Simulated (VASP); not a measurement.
Set up this calculation in VASP 6.6.1, as the native input.

| Quantity | Value |
| --- | --- |
| Task | single point |
| Functional | LDA |
| Potentials or basis | VASP PAW LDA potentials, release 64 (Au, Fe, O) |
| Cutoff | 520 eV |
| k mesh | 6 × 6 × 6 |
| Occupations | gaussian, width 0.05 eV |
| Spin | collinear spin, random start |
| Starting moments | [0.0, -2.39, 0.0, 0.0] μB |
| Hubbard terms | Au d U = 5 eV, Fe d U = 5 eV |
| Further INCAR settings | ALGO = Normal; EDIFF = 1e-06; NBANDS = 28 |

The structure of FeAuO2 lies in POSCAR:

```
FeAuO2
1.0
    1.7840822800      1.0300403900      6.7359410200
   -1.7840822800      1.0300403900      6.7359410200
    0.0000000000     -2.0600807700      6.7359410200
Au Fe O
1 1 2
Direct
    0.0000000000      0.0000000000      0.0000000000
    0.5000000000      0.5000000000      0.5000000000
    0.1066000000      0.1066000000      0.1066000000
    0.8934000000      0.8934000000      0.8934000000
```

The cell was built by a generator and needn't be a form met in nature.

One way to write it, as run:

INCAR

```
SYSTEM = FeAuO2
ALGO     = Normal         ! electronic algorithm
EDIFF    = 1E-6           ! SCF threshold, eV
ENCUT    = 520            ! plane-wave cutoff, eV
ISIF     = 2              ! what is computed and relaxed
ISMEAR   = 0              ! smearing method
ISPIN    = 2              ! spin polarisation
LASPH    = .TRUE.         ! aspherical terms in the spheres
LCHARG   = .FALSE.        ! write CHGCAR
LDAU     = .TRUE.         ! DFT+U
LDAUJ    = 0 0 0        
LDAUL    = 2 2 -1         ! shell
LDAUPRINT= 1            
LDAUTYPE = 2            
LDAUU    = 5 5 0          ! U, eV
LMAXMIX  = 4              ! l up to which the mixer works
LORBIT   = 11             ! projections on sites
LREAL    = .FALSE.        ! projectors in reciprocal space
LWAVE    = .FALSE.        ! write WAVECAR
MAGMOM   = 0 -2.39 0 0    ! initial moments
NBANDS   = 28             ! bands
NELM     = 150            ! most SCF steps
PREC     = Accurate       ! precision mode
SIGMA    = 0.05           ! smearing width, eV
```

KPOINTS

```
k-points
0
G
  6 6 6
  0 0 0
```

Potentials or basis: VASP PAW LDA potentials, release 64 (Au, Fe, O).

Run with:

```console
$ cat potpaw_LDA.64/Au/POTCAR potpaw_LDA.64/Fe/POTCAR potpaw_LDA.64/O/POTCAR > POTCAR
$ mpirun -np 1 vasp_std > vasp.out
```

Results of the run:

The pressure is -27.9 GPa, the largest force is 1.109 eV/Å and the band gap on the k mesh is 0.30 eV, indirect (least direct gap 0.57 eV). The net moment is -5.00 μB per cell and the site moments are Au -0.09; Fe -4.14; O -0.29 μB. The valence electrons inside the program's atomic spheres are Au 9.62; Fe 6.15; O 4.79.

Caveat: spin-orbit coupling is left out, which moves the levels of the heavy elements; a cell with one magnetic atom can't hold antiferromagnetic order, which such compounds often take; forces of over 1 eV/Å show positions far from the minimum, so gaps and moduli don't describe the material at rest.

Run time: 15 min on 1 thread of Intel(R) Xeon(R) Platinum 8488C (Sapphire Rapids), with other jobs on the host, peak memory 0.39 GiB.
